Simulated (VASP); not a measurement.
```
CELL_PARAMETERS angstrom
      4.22539     0.00000     0.00000
      0.00000     4.42552     0.00000
      0.00000     0.00000    25.25017
ATOMIC_POSITIONS crystal
  B  0.02413 0.87965 0.66872
  B  0.52413 0.62035 0.66872
  B  0.99853 0.41486 0.62872
  B  0.49853 0.08514 0.62872
  B  0.00063 0.91581 0.57553
  B  0.50063 0.58419 0.57553
  B  0.99961 0.41663 0.52542
  B  0.49961 0.08337 0.52542
  B  0.99961 0.91663 0.47458
  B  0.49961 0.58337 0.47458
  B  0.00063 0.41581 0.42447
  B  0.50063 0.08419 0.42447
  B  0.99853 0.91486 0.37128
  B  0.49853 0.58514 0.37128
  B  0.02413 0.37965 0.33128
  B  0.52413 0.12035 0.33128
  N  0.35629 0.90458 0.67549
  N  0.85629 0.59542 0.67549
  N  0.37198 0.41345 0.62807
  N  0.87198 0.08655 0.62807
  N  0.37460 0.91770 0.57572
  N  0.87460 0.58230 0.57572
  N  0.37422 0.41659 0.52547
  N  0.87422 0.08341 0.52547
  N  0.37422 0.91659 0.47453
  N  0.87422 0.58341 0.47453
  N  0.37460 0.41770 0.42428
  N  0.87460 0.08230 0.42428
  N  0.37198 0.91345 0.37193
  N  0.87198 0.58655 0.37193
  N  0.35629 0.40458 0.32451
  N  0.85629 0.09542 0.32451
```

All values below come from PBE GGA, VASP's PBE PAW potentials (set 64) (plane waves; VASP 6.6.1). Run with PREC = Normal, LREAL = Auto, 450 eV cut-off, 5×5×1 Γ-centred mesh, Gaussian smearing of 0.050 eV, potentials B N.

At this cut-off the stress carries a Pulay error, which pulls relaxed volumes low.

Estimate the energy per atom (σ→0).

```json
{
  "energy per atom (σ→0)": "-8.551 eV/atom"
}
```

Only differences to runs with the same potentials and settings are physical.

The cell is a thin slab with vacuum, built from BN (wurtzite, a metastable high-pressure form): (110) face.
